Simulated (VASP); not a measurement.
Level of theory: PBE GGA with D3 dispersion (Becke-Johnson damping), VASP's PBE PAW potentials (set 64) (plane waves; VASP).

VASP ran on this input.

INCAR:
```
EDIFFG  =  -0.03   ! ionic stop
LWAVE  =  .TRUE.
NSW  =  120   ! most ionic steps
EDIFF  =  1E-5   ! SCF stop (eV)
IVDW  =  12
ENCUT  =  350   ! plane-wave cut-off (eV)
IDIPOL  =  3
LMAXMIX  =  6   ! l cut-off of mixed one-centre charges
NELMIN  =  4
SIGMA  =  0.1   ! width (eV)
IBRION  =  2   ! conjugate gradients
DIPOL  =  0.5 0.5 0.5
LDIPOL  =  .TRUE.
SYMPREC  =  1E-4
ISIF  =  2   ! forces and stress, cell fixed
LCHARG  =  .FALSE.
SYSTEM  =  WS2 on Al
PREC  =  Normal
NELM  =  100   ! most electronic steps
GGA  =  PE
ALGO  =  Normal
LASPH  =  .TRUE.
ISMEAR  =  1
LREAL  =  Auto   ! projection in real space or not
```

**POSCAR**
```
WS2 on Al
1
    8.3341170000     0.0000000000     0.0000000000
   -4.1670580000     7.2175570000     0.0000000000
    0.0000000000     0.0000000000    28.0687260000
Al W S
36 7 14
Direct
  0.0001044689   0.0005343876   0.2704081197
  0.2222220000   0.1111110000   0.3530748444
  0.1114744428   0.2217913580   0.4345644999
  0.9997103823   0.0011540965   0.5188866745
  0.0003973107   0.3338545148   0.2694663233
  0.2217484077   0.4440979297   0.3527567991
  0.1105403465   0.5548620394   0.4338845721
  0.0008809457   0.3341876159   0.5165655710
  0.9994784852   0.6665427959   0.2694663233
  0.2216077254   0.7781337521   0.3527546562
  0.1115416420   0.8896830848   0.4345644999
  0.9991453841   0.6666933298   0.5165655710
  0.3327986124   0.9995700813   0.2704081197
  0.5556835220   0.1115845923   0.3527567991
  0.4436499152   0.2218585572   0.4345644999
  0.3321789035   0.9985562858   0.5188866745
  0.3337629187   0.3332285311   0.2704081197
  0.5552002479   0.4434739733   0.3527546562
  0.4440155477   0.5543186038   0.4336227366
  0.3347767142   0.3336226177   0.5188866745
  0.3331096528   0.6663107481   0.2700400309
  0.5555560000   0.7777780000   0.3529813123
  0.4436350561   0.8893174523   0.4336227366
  0.3337495902   0.6665549565   0.5150709227
  0.6665340952   0.0002233472   0.2700400309
  0.8898590267   0.1117252746   0.3527546562
  0.7776546929   0.2227926535   0.4338845721
  0.6661383664   0.9995834098   0.5150709227
  0.6667912041   0.3329356893   0.2694663233
  0.8888890000   0.4444440000   0.3522438684
  0.7784719606   0.5556793071   0.4338845721
  0.6666406702   0.3324520543   0.5165655710
  0.6670232519   0.6667999048   0.2700400309
  0.8892350703   0.7776504780   0.3527567991
  0.7790153962   0.8896979439   0.4336227366
  0.6667790435   0.6671956336   0.5150709227
  0.4607191063   0.1593829462   0.6745864150
  0.6033799536   0.5875887796   0.6745204824
  0.7457452204   0.0157911740   0.6745204824
  0.8888890000   0.4444440000   0.6748436797
  0.0319968400   0.8726138937   0.6745864150
  0.1739500538   0.3013361600   0.6745864150
  0.3175418260   0.7299540464   0.6745204824
  0.4123159057   0.3495914824   0.7307839973
  0.4116008035   0.3496939907   0.6180222030
  0.5555560000   0.7777780000   0.7307271565
  0.5555560000   0.7777780000   0.6179208433
  0.6980107546   0.2057576708   0.7308983486
  0.6988069882   0.2076255209   0.6181284128
  0.8410809163   0.6353232454   0.7308983486
  0.8421525328   0.6345270118   0.6181284128
  0.9837415176   0.0627244233   0.7307839973
  0.9836390093   0.0619068128   0.6180222030
  0.1275753292   0.4922520837   0.7308983486
  0.1257074791   0.4911804672   0.6181284128
  0.2706085767   0.9210170943   0.7307839973
  0.2714261872   0.9217321965   0.6180222030
```

File KPOINTS:
```
Automatic mesh
0
Gamma
4 4 1
0 0 0
```

POTCAR, in this order: Al W S (PBE.64 set). Program: vasp_std.

Output

File OSZICAR:
```
       N       E                     dE             d eps       ncg     rms          rms(c)
DAV:   1     0.991138390739E+03    0.99114E+03   -0.69167E+04  1168   0.931E+02
DAV:   2    -0.166961256247E+03   -0.11581E+04   -0.11061E+04  1544   0.205E+02
DAV:   3    -0.306260271817E+03   -0.13930E+03   -0.13233E+03  1536   0.691E+01
DAV:   4    -0.313182148265E+03   -0.69219E+01   -0.68674E+01  1576   0.164E+01
DAV:   5    -0.313492940368E+03   -0.31079E+00   -0.31043E+00  1928   0.335E+00    0.752E+01
DAV:   6    -0.509220996256E+03   -0.19573E+03   -0.16862E+03  2020   0.596E+01    0.867E+01
DAV:   7    -0.329026791066E+03    0.18019E+03   -0.25538E+03  2034   0.760E+01    0.442E+01
DAV:   8    -0.405764564126E+03   -0.76738E+02   -0.23822E+03  1936   0.869E+01    0.575E+01
DAV:   9    -0.294586303798E+03    0.11118E+03   -0.66367E+02  1670   0.487E+01    0.263E+01
DAV:  10    -0.292288787841E+03    0.22975E+01   -0.19840E+02  1616   0.236E+01    0.203E+01
DAV:  11    -0.294868961191E+03   -0.25802E+01   -0.43923E+01  1616   0.112E+01    0.166E+01
DAV:  12    -0.294887676102E+03   -0.18715E-01   -0.24076E+00  1856   0.310E+00    0.151E+01
DAV:  13    -0.294802595751E+03    0.85080E-01   -0.23354E-01  1712   0.103E+00    0.141E+01
DAV:  14    -0.294585863979E+03    0.21673E+00   -0.81688E-02  1920   0.774E-01    0.124E+01
DAV:  15    -0.293825889225E+03    0.75997E+00   -0.26256E+00  1688   0.450E+00    0.422E+00
DAV:  16    -0.293777490733E+03    0.48398E-01   -0.84978E-01  1416   0.180E+00    0.358E+00
DAV:  17    -0.293790101603E+03   -0.12611E-01   -0.19817E-01  1672   0.100E+00    0.406E+00
DAV:  18    -0.293616777225E+03    0.17332E+00   -0.26985E-01  1768   0.172E+00    0.197E+00
DAV:  19    -0.293619350483E+03   -0.25733E-02   -0.13722E-01  1464   0.815E-01    0.123E+00
DAV:  20    -0.293621148725E+03   -0.17982E-02   -0.21371E-02  1472   0.311E-01    0.124E+00
DAV:  21    -0.293621056497E+03    0.92228E-04   -0.11636E-03  2000   0.628E-02    0.127E+00
DAV:  22    -0.293622245402E+03   -0.11889E-02   -0.60709E-04  1896   0.867E-02    0.119E+00
DAV:  23    -0.293622219822E+03    0.25580E-04   -0.17374E-04  1456   0.257E-02    0.119E+00
DAV:  24    -0.293620964887E+03    0.12549E-02   -0.81668E-04  1800   0.864E-02    0.123E+00
DAV:  25    -0.293620877685E+03    0.87203E-04   -0.39335E-04  1400   0.367E-02    0.121E+00
DAV:  26    -0.293617003132E+03    0.38746E-02   -0.69909E-03  1824   0.233E-01    0.112E+00
DAV:  27    -0.293622147528E+03   -0.51444E-02   -0.76990E-02  1616   0.626E-01    0.175E+00
DAV:  28    -0.293618617073E+03    0.35305E-02   -0.24349E-02  1568   0.403E-01    0.118E+00
DAV:  29    -0.293618052683E+03    0.56439E-03   -0.92794E-03  1704   0.216E-01    0.862E-01
DAV:  30    -0.293617647980E+03    0.40470E-03   -0.45055E-03  1400   0.126E-01    0.569E-01
DAV:  31    -0.293626159153E+03   -0.85112E-02   -0.27600E-02  1824   0.438E-01    0.118E+00
DAV:  32    -0.293616213677E+03    0.99455E-02   -0.17906E-02  1736   0.386E-01    0.435E-01
DAV:  33    -0.293615357159E+03    0.85652E-03   -0.73900E-03  1648   0.172E-01    0.272E-01
DAV:  34    -0.293615211011E+03    0.14615E-03   -0.30951E-03  1648   0.140E-01    0.236E-01
DAV:  35    -0.293615448457E+03   -0.23745E-03   -0.88547E-04  1440   0.667E-02    0.265E-01
DAV:  36    -0.293615676661E+03   -0.22820E-03   -0.14653E-04  1488   0.427E-02    0.206E-01
DAV:  37    -0.293615877397E+03   -0.20074E-03   -0.36350E-04  1504   0.408E-02    0.168E-01
DAV:  38    -0.293616122464E+03   -0.24507E-03   -0.86840E-05  1376   0.247E-02    0.179E-01
DAV:  39    -0.293616332533E+03   -0.21007E-03   -0.10598E-04  1576   0.193E-02    0.185E-01
DAV:  40    -0.293616255367E+03    0.77166E-04   -0.42640E-05  1264   0.196E-02    0.138E-01
DAV:  41    -0.293616195015E+03    0.60351E-04   -0.18886E-04  1608   0.296E-02    0.845E-02
DAV:  42    -0.293616222347E+03   -0.27331E-04   -0.55536E-05  1200   0.148E-02    0.646E-02
DAV:  43    -0.293616250938E+03   -0.28591E-04   -0.16475E-05   856   0.728E-03    0.480E-02
DAV:  44    -0.293616324317E+03   -0.73379E-04   -0.57787E-05  1368   0.126E-02    0.240E-02
DAV:  45    -0.293616336675E+03   -0.12358E-04   -0.11436E-05   800   0.789E-03    0.228E-02
DAV:  46    -0.293616360452E+03   -0.23777E-04   -0.30214E-06   680   0.543E-03    0.206E-02
DAV:  47    -0.293616396642E+03   -0.36190E-04   -0.54975E-06   856   0.649E-03    0.217E-02
DAV:  48    -0.293616421868E+03   -0.25226E-04   -0.67938E-06   888   0.850E-03    0.227E-02
DAV:  49    -0.293616425458E+03   -0.35905E-05   -0.59327E-06   736   0.621E-03
   1 F= -.31250521E+03 E0= -.31249599E+03  d E =-.312505E+03
       N       E                     dE             d eps       ncg     rms          rms(c)
DAV:   1    -0.293615755628E+03    0.66624E-03   -0.16665E-01  1168   0.785E-01    0.333E-01
DAV:   2    -0.293616582230E+03   -0.82660E-03   -0.74178E-03  1520   0.214E-01    0.122E-01
DAV:   3    -0.293619502124E+03   -0.29199E-02   -0.79085E-03  1512   0.318E-01    0.178E-01
DAV:   4    -0.293616367808E+03    0.31343E-02   -0.51523E-03  1576   0.262E-01    0.723E-02
DAV:   5    -0.293616374296E+03   -0.64883E-05   -0.37851E-04  1528   0.392E-02    0.513E-02
DAV:   6    -0.293616371781E+03    0.25149E-05   -0.62109E-05  1264   0.233E-02
   2 F= -.31250563E+03 E0= -.31249639E+03  d E =-.425373E-03
       N       E                     dE             d eps       ncg     rms          rms(c)
DAV:   1    -0.293616643492E+03   -0.26920E-03   -0.22161E-02  1172   0.286E-01    0.114E-01
DAV:   2    -0.293616745882E+03   -0.10239E-03   -0.10034E-03  1512   0.752E-02    0.451E-02
DAV:   3    -0.293616963041E+03   -0.21716E-03   -0.63766E-04  1480   0.903E-02    0.542E-02
DAV:   4    -0.293616728615E+03    0.23443E-03   -0.42891E-04  1072   0.748E-02    0.289E-02
DAV:   5    -0.293616727586E+03    0.10291E-05   -0.34671E-05  1120   0.131E-02
   3 F= -.31250582E+03 E0= -.31249658E+03  d E =-.606510E-03
```

OUTCAR:
```
------------------------ aborting loop because EDIFF is reached ----------------------------------------
 Edisp (eV)  -18.88909
  FORCE on cell =-STRESS in cart. coord.  units (eV):
  Direction    XX          YY          ZZ          XY          YZ          ZX
  --------------------------------------------------------------------------------------
  Total       5.02191     5.02191    -1.76411     0.00000    -0.00000    -0.00000
  in kB       4.76549     4.76549    -1.67403     0.00000    -0.00000    -0.00000
  external pressure =        2.62 kB  Pullay stress =        0.00 kB
  volume of cell :     1688.39
      direct lattice vectors                 reciprocal lattice vectors
     8.334117000  0.000000000  0.000000000     0.119988716  0.069275510  0.000000000
    -4.167058000  7.217557000  0.000000000     0.000000000  0.138551036  0.000000000
     0.000000000  0.000000000 28.068726000     0.000000000  0.000000000  0.035626840
 POSITION                                       TOTAL-FORCE (eV/Angst)
 -----------------------------------------------------------------------------------
     -0.00128      0.00390      7.58976         0.002021      0.001147     -0.008199
      1.38902      0.80195      9.91036         0.000000     -0.000000      0.000310
      0.00482      1.60078     12.19794        -0.000151     -0.000803      0.007616
      8.32686      0.00820     14.56458        -0.000496     -0.003449      0.003494
     -1.38782      2.40968      7.56403         0.002143      0.001766      0.014840
     -0.00231      3.20540      9.90147         0.005411      0.001745      0.001634
     -1.39088      4.00477     12.17868         0.000675      0.000998      0.003378
     -1.38526      2.41201     14.49952        -0.000511     -0.000694      0.006577
      5.55216      4.81083      7.56403        -0.002601      0.000973      0.014840
     -1.39536      5.61627      9.90137         0.006373      0.001732      0.000783
     -2.77775      6.42134     12.19794         0.000771      0.000270      0.007616
      5.54887      4.81188     14.49952         0.000857     -0.000096      0.006577
     -1.39176      7.21450      7.58976        -0.002003      0.001177     -0.008199
      4.16614      0.80515      9.90147        -0.001194     -0.005558      0.001634
      2.77292      1.60129     12.19794        -0.000619      0.000532      0.007616
     -1.39249      7.20717     14.56458         0.003235      0.001295      0.003494
      1.39304      2.40501      7.58976        -0.000017     -0.002323     -0.008199
      2.77895      3.20100      9.90137        -0.004686      0.004653      0.000783
      1.39048      4.00082     12.17130        -0.003254      0.000537      0.002294
      1.39975      2.40803     14.56458        -0.002739      0.002154      0.003494
     -0.00046      4.80916      7.57981        -0.002203      0.000744      0.003126
      1.38902      5.61366      9.90731         0.000000     -0.000000     -0.010606
     -0.00848      6.41881     12.17130         0.002092      0.002550      0.002294
      0.00400      4.81093     14.45761         0.001647      0.001320      0.007353
      5.55410      0.00167      7.57981         0.001746      0.001536      0.003126
      6.95053      0.80613      9.90137        -0.001687     -0.006385      0.000783
      5.55269      1.60800     12.17868         0.000527     -0.001084      0.003378
      1.38635      7.21448     14.45761         0.000320     -0.002087      0.007353
      4.16978      2.40290      7.56403         0.000458     -0.002739      0.014840
      5.55608      3.20780      9.88739         0.000000     -0.000000      0.011771
      4.17231      4.01064     12.17868        -0.001202      0.000085      0.003378
      4.17052      2.39952     14.49952        -0.000345      0.000790      0.006577
      2.78047      4.81258      7.57981         0.000457     -0.002280      0.003126
      4.17029      5.61286      9.90147        -0.004217      0.003813      0.001634
      2.78505      6.42135     12.17130         0.001162     -0.003087      0.002294
      2.77671      4.81556     14.45761        -0.001967      0.000767      0.007353
      3.17455      1.15068     18.93532         0.000733     -0.003057     -0.020744
      2.57866      4.24051     18.93424        -0.004863     -0.002258     -0.019475
      6.15044      0.11293     18.93424         0.004387     -0.003082     -0.019475
      5.55608      3.20780     18.94303        -0.000000     -0.000000     -0.021832
     -3.36880      6.29883     18.93532        -0.003014      0.000893     -0.020744
      0.19424      2.17390     18.93532         0.002281      0.002163     -0.020744
     -0.39498      5.26998     18.93424         0.000475      0.005340     -0.019475
      1.98023      2.52315     20.51078         0.006847     -0.005718     -0.001778
      1.97342      2.52329     17.34698         0.000495     -0.011545      0.002392
      1.38902      5.61366     20.50981         0.000000     -0.000000      0.014833
      1.38902      5.61366     17.34392        -0.000000     -0.000000      0.004936
      4.95997      1.48579     20.51488        -0.000322      0.008550     -0.002781
      4.95843      1.49908     17.34900        -0.004192      0.005182     -0.000313
      4.36283      4.58506     20.51488         0.007566     -0.003996     -0.002781
      4.37511      4.57974     17.34900         0.006583      0.001040     -0.000313
      7.93692      0.45336     20.51078         0.001529      0.008789     -0.001778
      7.94021      0.44738     17.34698         0.009751      0.006201      0.002392
     -0.98868      3.55255     20.51488        -0.007244     -0.004554     -0.002781
     -0.99942      3.54458     17.34900        -0.002391     -0.006221     -0.000313
     -1.58304      6.64690     20.51078        -0.008375     -0.003070     -0.001778
     -1.57951      6.65273     17.34698        -0.010246      0.005344      0.002392
 -----------------------------------------------------------------------------------
    total drift:                               -0.012248     -0.001840      0.003518
  FREE ENERGIE OF THE ION-ELECTRON SYSTEM (eV)
  ---------------------------------------------------
  free  energy   TOTEN  =      -312.5058155054 eV

  energy  without entropy=     -312.4781040991  energy(sigma->0) =     -312.49657837

 reached required accuracy - stopping structural energy minimisation
```
(Selected blocks of OUTCAR.)

File CONTCAR:
```
WS2 on Al
   1.00000000000000
     8.3341170000000009    0.0000000000000000    0.0000000000000000
    -4.1670579999999999    7.2175570000000002    0.0000000000000000
     0.0000000000000000    0.0000000000000000   28.0687260000000016
  Al              W               S
    36     7    14
Direct
     0.0001164190404557    0.0005404152934370    0.2703990203242645
     0.2222220000000021    0.1111110000000011    0.3530748757021535
     0.1114728955439999    0.2217895211907265    0.4345740270072466
     0.9996972803069645    0.0011358645922120    0.5188898186019456
     0.0004093323718646    0.3338634691883643    0.2694824318329100
     0.2217791433273555    0.4441120627955905    0.3527582130636118
     0.1105425284342944    0.5548645561257461    0.4338879497567455
     0.0008773378406335    0.3341862914237528    0.5165719715566583
     0.9994695308116388    0.6665458631835003    0.2694824318329100
     0.2216422996928038    0.7781398325199279    0.3527545562257686
     0.1115434788092696    0.8896833743532663    0.4345740270072466
     0.9991467085762432    0.6666910464168807    0.5165719715566583
     0.3327925847065591    0.9995760037470186    0.2703990203242645
     0.5556669194682357    0.1115538566726406    0.3527582130636118
     0.4436496256467298    0.2218601044560033    0.4345740270072466
     0.3321971354077912    0.9985614157147524    0.5188898186019456
     0.3337569962529845    0.3332165809595404    0.2703990203242645
     0.5551941674800657    0.4435024671728759    0.3527545562257686
     0.4440004141173135    0.5543173305334390    0.4336250364880028
     0.3347715842852437    0.3336357196930388    0.5188898186019456
     0.3331016491155401    0.6663142439189369    0.2700445792906809
     0.5555560000000028    0.7777779999999979    0.3529661810098603
     0.4436489164161242    0.8893325858826826    0.4336250364880028
     0.3337593625226961    0.6665598164880784    0.5150790503825458
     0.6665455947033911    0.0002313508844560    0.2700445792906809
     0.8898305328271272    0.1116907003071923    0.3527545562257686
     0.7776550276914550    0.2227904715657088    0.4338879497567455
     0.6661334540653802    0.9995736374773072    0.5150790503825458
     0.6667881368165004    0.3329236676281386    0.2694824318329100
     0.8888889999999989    0.4444439999999972    0.3522565628032675
     0.7784694438742545    0.5556789723085457    0.4338879497567455
     0.6666429535831200    0.3324556621593626    0.5165719715566583
     0.6670197560810638    0.6667884052966095    0.2700445792906809
     0.8892209372044128    0.7776670805317650    0.3527582130636118
     0.7790166694665617    0.8896840835838791    0.4336250364880028
     0.6667741835119223    0.6672005459346205    0.5150790503825458
     0.4606240459721658    0.1594276293056294    0.6746056719468508
     0.6031733990247291    0.5875269677721224    0.6745671104869205
     0.7458070322278783    0.0156464312526066    0.6745671104869205
     0.8888889999999989    0.4444439999999972    0.6748801645299489
     0.0321365834334615    0.8727089540278303    0.6746056719468508
     0.1739053706943667    0.3011964165665346    0.6746056719468508
     0.3176865687473966    0.7301606009752716    0.6745671104869205
     0.4123983882774480    0.3495852820467018    0.7307344157296704
     0.4115904863256611    0.3496050155408583    0.6180180150462826
     0.5555560000000028    0.7777779999999979    0.7306998472165871
     0.5555560000000028    0.7777779999999979    0.6179089882707223
     0.6980688916564057    0.2058578883467937    0.7308804391353607
     0.6988056171421201    0.2076996169611144    0.6180901532470199
     0.8411229967903905    0.6352651083435950    0.7308804391353607
     0.8422279999189897    0.6345283828578806    0.6180901532470199
     0.9837477179533014    0.0628131062307463    0.7307344157296704
     0.9837279844591378    0.0619854707847957    0.6180180150462826
     0.1274751116532024    0.4922100032096128    0.7308804391353607
     0.1256333830388888    0.4911050000810135    0.6180901532470199
     0.2705198937692498    0.9209346117225481    0.7307344157296704
     0.2713475292152004    0.9217425136743421    0.6180180150462826
```

The cell is a stack of two materials, a WS2 monolayer on a four-layer Al(111) slab, on one in-plane lattice. That lattice is held fixed and is clearly shorter than bulk aluminium's, so the aluminium is compressed in-plane, and the energy and stress are those of a strained slab.
